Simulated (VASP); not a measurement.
# CeSnO3 (Cm) in VASP: relaxation of cell and atoms with PBEsol

Aim: the relaxation of cell and atoms of CeSnO3 with PBEsol.

Everything below comes from runs of VASP 6.6.1. Logs are shortened: lines on timing, memory, paths and dates and some standing lists are left out, and cuts for length are marked.

### 1 The cell of the first run

It takes space group Cm (No. 8, monoclinic). Conventional cell: a = 8.693 Å, b = 8.563 Å, c = 4.405 Å, α = 90.00°, β = 93.03°, γ = 90.00°. Sn (site symmetry m) has 4 O at 2.15 to 2.51 Å within 2.8 Å. Within 2.9 Å of Sn (site symmetry m) lie 3 O at 2.15 to 2.21 Å. Ce (site symmetry 1) has 6 O at 2.20 to 2.32 Å within 2.9 Å. Within 2.9 Å of O (site symmetry m) lie 2 Sn at 2.23 to 2.51 Å and 2 Ce at 2.28 Å and 4 O at 2.76 to 2.85 Å. O (site symmetry m) has 1 Sn at 2.21 Å and 2 Ce at 2.23 Å and 2 O at 2.78 Å within 2.9 Å. Within 3.1 Å of O (site symmetry 1) lie 1 Sn at 2.15 Å and 2 Ce at 2.20 to 2.32 Å and 4 O at 2.78 to 3.03 Å. Within 3.4 Å of O (site symmetry 1) lie 3 Sn at 2.15 to 3.18 Å and 2 Ce at 2.25 to 2.30 Å and 7 O at 2.76 to 3.32 Å.

### 2 Relaxation of cell and atoms, PBEsol

File INCAR:

```
ALGO = Normal
EDIFF = 1E-6
EDIFFG = -0.001
ENCUT = 600
GGA = PS
IBRION = 2
ISIF = 3
ISMEAR = 0
KPAR = 4
LASPH = True
LCHARG = False
LREAL = False
LWAVE = False
NELM = 80
NSW = 80
PREC = Accurate
SIGMA = 0.01
```

File KPOINTS:

```
k-points
0
Gamma
  6 6 6
```

File POSCAR:

```
CeSnO3
1.0
    4.3465862723     -4.2813024185      0.0000000000
    4.3465862723      4.2813024185      0.0000000000
   -0.2328711443      0.0000000000      4.3984902927
Sn Ce O
2 2 6
Direct
    0.9376802749      0.9376802749      0.0221968068
    0.4716784547      0.4716784547      0.9048853583
    0.4958674851      0.9932148473      0.5157629525
    0.9932148473      0.4958674851      0.5157629525
    0.8379235093      0.8379235093      0.5460325273
    0.2463943454      0.2463943454      0.6458256613
    0.6919333956      0.3152852449      0.5900569012
    0.3152852449      0.6919333956      0.5900569012
    0.5866800675      0.9749362927      0.0261456169
    0.9749362927      0.5866800675      0.0261456169
```

Potentials or basis: VASP PAW PBE potentials, release 64 (Sn_d, Ce, O).

On the command line:

```sh
$ cat potpaw_PBE.64/Sn_d/POTCAR potpaw_PBE.64/Ce/POTCAR potpaw_PBE.64/O/POTCAR > POTCAR
$ mpirun -np 4 vasp_std > vasp.out
```

OUTCAR:

```text
EDIFF = 1E-6
   EDIFFG = -0.001
   ENCUT = 600
   GGA = PS
   IBRION = 2
   ISIF = 3
   ISMEAR = 0
   LASPH = True
   LREAL = False
   NELM = 80
   NSW = 80
   PREC = Accurate

 ion  position               nearest neighbor table
   1  0.938  0.938  0.022-   9 2.15  10 2.15   5 2.23   5 2.51   3 3.45   4 3.45
   2  0.472  0.472  0.905-   7 2.15   8 2.15   6 2.21   4 3.33   3 3.33
   3  0.496  0.993  0.516-   8 2.20   6 2.23   9 2.25   5 2.28   9 2.30   7 2.32   2 3.33   1 3.45

   4  0.993  0.496  0.516-   7 2.20   6 2.23  10 2.25   5 2.28  10 2.30   8 2.32   2 3.33   1 3.45

   5  0.838  0.838  0.546-   1 2.23   3 2.28   4 2.28   1 2.51
   6  0.246  0.246  0.646-   2 2.21   3 2.23   4 2.23
   7  0.692  0.315  0.590-   2 2.15   4 2.20   3 2.32
   8  0.315  0.692  0.590-   2 2.15   3 2.20   4 2.32
   9  0.587  0.975  0.026-   1 2.15   3 2.25   3 2.30
  10  0.975  0.587  0.026-   1 2.15   4 2.25   4 2.30

  LATTYP: Found a base centered monoclinic cell.
 ALAT       =     8.6931725446
 B/A-ratio  =     0.9849804307
 C/A-ratio  =     0.5066792882
 COS(beta)  =    -0.0528693810

  Lattice vectors:

 A1 = (   4.3465862723,  -4.2813024185,   0.0000000000)
 A2 = (   4.3465862723,   4.2813024185,   0.0000000000)
 A3 = (  -0.2328711443,   0.0000000000,   4.3984902927)

Analysis of symmetry for initial positions (statically):
=====================================================================
 Subroutine PRICEL returns:
 Original cell was already a primitive cell.

 Routine SETGRP: Setting up the symmetry group for a
 base centered monoclinic supercell.

 Subroutine GETGRP returns: Found  2 space group operations
 (whereof  2 operations were pure point group operations)
 out of a pool of  4 trial point group operations.

The static configuration has the point symmetry C_1h.

Analysis of symmetry for dynamics (positions and initial velocities):
=====================================================================
 Subroutine PRICEL returns:
 Original cell was already a primitive cell.

 Routine SETGRP: Setting up the symmetry group for a
 base centered monoclinic supercell.

 Subroutine GETGRP returns: Found  2 space group operations
 (whereof  2 operations were pure point group operations)
 out of a pool of  4 trial point group operations.

The dynamic configuration has the point symmetry C_1h.

 Subroutine INISYM returns: Found  2 space group operations
 (whereof  2 operations are pure point group operations),
 and found     1 'primitive' translations

[... 130 lines left out ...]
     AMIX_MAG =   1.60;   BMIX_MAG =  1.00
  volume/ion in A,a.u.               =      16.37       110.47
  Fermi-wavevector in a.u.,A,eV,Ry     =   1.331118  2.515448 24.107812  1.771874
  Thomas-Fermi vector in A             =   2.460153
   LORBIT       =      0    0 simple, 1 ext, 2 COOP (PROOUT), +10 PAW based schemes
   GGA     = PS    functional components
   LHFCALC =     F    Hartree Fock is set to
   AEXX    =    0.0000 exact exchange contribution
   IVDW    =     0    specifies the selected vdW correction
   LEPSILON=     F    determine dielectric tensor
   LRPA    =     F    only Hartree local field effects (RPA)
 conjugate gradient relaxation of ions
 non-spin polarized calculation
 Gauss-broadening in eV      SIGMA  =   0.01
  energy-cutoff  :      600.00
  volume of cell :      163.70
 maximum number of plane-waves:      5484
 NGX is ok and might be reduce to    50
   NGX = 25   NGY = 25   NGZ = 17

--------------------------------------- Ionic step        1  -------------------------------------------

 number of electron      88.0000010 magnetization

 Free energy of the ion-electron system (eV)
  ---------------------------------------------------
  ext. energy  EPLUGINS =         0.00000000
  ---------------------------------------------------
  free energy    TOTEN  =       -77.26198635 eV

  energy without entropy =      -77.26198635  energy(sigma->0) =      -77.26198635

------------------------ aborting loop because EDIFF is reached ----------------------------------------

  FORCE on cell =-STRESS in cart. coord.  units (eV):
  Direction    XX          YY          ZZ          XY          YZ          ZX
  --------------------------------------------------------------------------------------
  -------------------------------------------------------------------------------------
  Total        0.0281957      0.0798792      0.0195286      0.0000000      0.0000000      0.0132902
  in kB        0.2759534      0.7817833      0.1911279      0.0000000      0.0000000      0.1300719
  external PRESSURE =       0.4162882 kB  Pullay stress =       0.0000000 kB
[... 113 lines left out ...]
  FREE ENERGIE OF THE ION-ELECTRON SYSTEM (eV)
  ---------------------------------------------------
  free  energy   TOTEN  =       -77.2624567505 eV

  energy  without entropy=      -77.2624567505  energy(sigma->0) =      -77.26245675

[... ionic steps 4 to 48 ...]

--------------------------------------- Ionic step       49  -------------------------------------------

 number of electron      88.0000011 magnetization

------------------------ aborting loop because EDIFF is reached ----------------------------------------
[... 83 lines left out ...]
--------------------------------------- Ionic step       51  -------------------------------------------

 number of electron      88.0000011 magnetization

 Free energy of the ion-electron system (eV)
  ---------------------------------------------------
  ext. energy  EPLUGINS =         0.00000000
  ---------------------------------------------------
  free energy    TOTEN  =       -77.26278467 eV

  energy without entropy =      -77.26278467  energy(sigma->0) =      -77.26278467

 E-fermi :   5.0867     XC(G=0): -10.5524

 val. band max:        4.9589640185   @ k =   0.5000   0.5000   0.0000
 cond. band min:       6.0029729745   @ k =  -0.1667   0.5000   0.1667
 fundamental gap:      1.0440089560
 Fermi energy:         5.0866868122

 k-point     1 :       0.0000    0.0000    0.0000
  band No.  band energies     occupation
      1     -28.3861      2.00000
      2     -28.3291      2.00000
      3     -15.3520      2.00000
      4     -15.3152      2.00000
      5     -15.2951      2.00000
      6     -15.2772      2.00000
[... 1309 lines left out ...]
     51       6.2547      0.00000
     52       6.3475      0.00000

 [... further k-points ...]
[... 5 lines left out ...]
  --------------------------------------------------------------------------------------
  -------------------------------------------------------------------------------------
  Total       -0.0059377     -0.0058922     -0.0020060      0.0000000      0.0000000      0.0012319
  in kB       -0.0582493     -0.0578036     -0.0196794      0.0000000      0.0000000      0.0120850
  external PRESSURE =      -0.0452441 kB  Pullay stress =       0.0000000 kB
[... 25 lines left out ...]
  FREE ENERGIE OF THE ION-ELECTRON SYSTEM (eV)
  ---------------------------------------------------
  free  energy   TOTEN  =       -77.2627846710 eV

  energy  without entropy=      -77.2627846710  energy(sigma->0) =      -77.26278467

 reached required accuracy - stopping structural energy minimisation
```

OSZICAR:

```text
N       E                     dE             d eps       ncg     rms          rms(c)
DAV:   1     0.123480224243E+04    0.12348E+04   -0.42162E+04  7088   0.255E+03
DAV:   2     0.316556255826E+03   -0.91825E+03   -0.87170E+03  7200   0.626E+02
DAV:   3    -0.435921794713E+01   -0.32092E+03   -0.30411E+03  8620   0.284E+02
[... 321 lines left out ...]
DAV:   2    -0.772627846116E+02   -0.19136E-08   -0.35960E-08  3548   0.177E-03
  50 F= -.77262785E+02 E0= -.77262785E+02  d E =-.138607E-08
       N       E                     dE             d eps       ncg     rms          rms(c)
DAV:   1    -0.772627846687E+02   -0.58983E-07   -0.76496E-07  3548   0.736E-03    0.270E-03
DAV:   2    -0.772627846710E+02   -0.23119E-08   -0.38160E-07  3548   0.685E-03
  51 F= -.77262785E+02 E0= -.77262785E+02  d E =-.593809E-07
```

CONTCAR:

```text
CeSnO3
   1.00000000000000
     4.3419222007336451   -4.2780403726923231   -0.0040061653014368
     4.3419222007336451    4.2780403726923231   -0.0040061653014368
    -0.2366738095240472    0.0000000000000000    4.3964265003454983
  Sn              Ce              O
     2     2     6
Direct
     0.9387332264986672    0.9387332264986672    0.0227259068807181
     0.4718707604194015    0.4718707604194015    0.9071221599124515
     0.4956607100709865    0.9930994486201890    0.5151684547437253
     0.9930994486201890    0.4956607100709865    0.5151684547437253
     0.8382957200109528    0.8382957200109528    0.5453934913600289
     0.2456756515329642    0.2456756515329642    0.6465036009504395
     0.6914410081010567    0.3151861523471465    0.5898274198180549
     0.3151861523471465    0.6914410081010567    0.5898274198180549
     0.5865768820601398    0.9750543577384947    0.0255671933364006
     0.9750543577384947    0.5865768820601398    0.0255671933364006

  0.00000000E+00  0.00000000E+00  0.00000000E+00
  0.00000000E+00  0.00000000E+00  0.00000000E+00
  0.00000000E+00  0.00000000E+00  0.00000000E+00
  0.00000000E+00  0.00000000E+00  0.00000000E+00
  0.00000000E+00  0.00000000E+00  0.00000000E+00
  0.00000000E+00  0.00000000E+00  0.00000000E+00
  0.00000000E+00  0.00000000E+00  0.00000000E+00
  0.00000000E+00  0.00000000E+00  0.00000000E+00
  0.00000000E+00  0.00000000E+00  0.00000000E+00
  0.00000000E+00  0.00000000E+00  0.00000000E+00
```

Run time: 67 min. Hardware: 4 MPI ranks of AMD EPYC 7R13 (Zen 3), shared host; peak memory 0.76 GiB.

What came out:

```yaml
Free_energy: -77.2628 eV
Relaxed_volume: 16.33 Å³/atom
Relaxed_cell: a = 6.095 Å, b = 6.095 Å, c = 4.403 Å, α = 92.23°, β = 92.23°, γ = 89.15°
Space_group_after_relaxing_to_0.1_Å: Cm (No. 8)
Energy_gained_by_relaxing: 0.1 meV/atom
Ionic_steps: 51
Pressure_after_relaxing: 0.0 GPa
Band_gap_on_the_k_mesh: 1.04 eV (least direct gap 1.05 eV)
```

Step by step:
| step | energy change (eV) | largest force (eV/Å) | pressure (GPa) | volume (Å³) |
| --- | --- | --- | --- | --- |
| 1 | 0.0000 | 0.0794 | 0.04 | 163.70 |
| 3 | -0.0005 | 0.0125 | -0.15 | 163.81 |
| 5 | -0.0007 | 0.0106 | 0.01 | 163.53 |
| 7 | -0.0007 | 0.0102 | -0.01 | 163.48 |
| 9 | -0.0008 | 0.0175 | 0.03 | 163.34 |
| 11 | -0.0008 | 0.0074 | 0.00 | 163.36 |
| 13 | -0.0008 | 0.0092 | -0.04 | 163.36 |
| 15 | -0.0008 | 0.0059 | 0.03 | 163.26 |
| 17 | -0.0008 | 0.0058 | 0.01 | 163.30 |
| 19 | -0.0008 | 0.0046 | 0.00 | 163.31 |
| 21 | -0.0008 | 0.0043 | 0.00 | 163.30 |
| 23 | -0.0008 | 0.0018 | 0.01 | 163.31 |
| 25 | -0.0008 | 0.0024 | -0.02 | 163.33 |
| 27 | -0.0008 | 0.0044 | -0.01 | 163.32 |
| 29 | -0.0008 | 0.0034 | -0.01 | 163.31 |
| 31 | -0.0008 | 0.0022 | -0.01 | 163.31 |
| 33 | -0.0008 | 0.0023 | 0.00 | 163.31 |
| 35 | -0.0008 | 0.0016 | 0.00 | 163.31 |
| 37 | -0.0008 | 0.0056 | -0.01 | 163.32 |
| 39 | -0.0008 | 0.0045 | 0.00 | 163.32 |
| 41 | -0.0008 | 0.0021 | 0.00 | 163.32 |
| 43 | -0.0008 | 0.0046 | 0.00 | 163.32 |
| 45 | -0.0008 | 0.0042 | 0.00 | 163.32 |
| 47 | -0.0008 | 0.0022 | -0.01 | 163.32 |
| 49 | -0.0008 | 0.0028 | -0.01 | 163.32 |
| 51 | -0.0008 | 0.0008 | 0.00 | 163.32 |

Final structure:
```xyz
10
Lattice="4.3419 -4.2780 -0.0040 4.3419 4.2780 -0.0040 -0.2367 0.0000 4.3964" Properties=species:S:1:pos:R:3 pbc="T T T"
Sn    8.1464    0.0000    0.0924
Sn    3.8830    0.0000    3.9843
Ce    6.3422    2.1281    2.2589
Ce    6.3422   -2.1281    2.2589
O     7.1505    0.0000    2.3911
O     1.9804    0.0000    2.8403
O     4.2311   -1.6096    2.5891
O     4.2311    1.6096    2.5891
O     6.7744    1.6619    0.1061
O     6.7744   -1.6619    0.1061
```

Caveat: the PAW data sets were made with another functional, which shifts forces and pressure a little; spin-orbit coupling is left out, which moves the levels of the heavy elements; semilocal functionals describe open f shells poorly, which spoils levels, moments and volumes. A k mesh can miss the band edges.
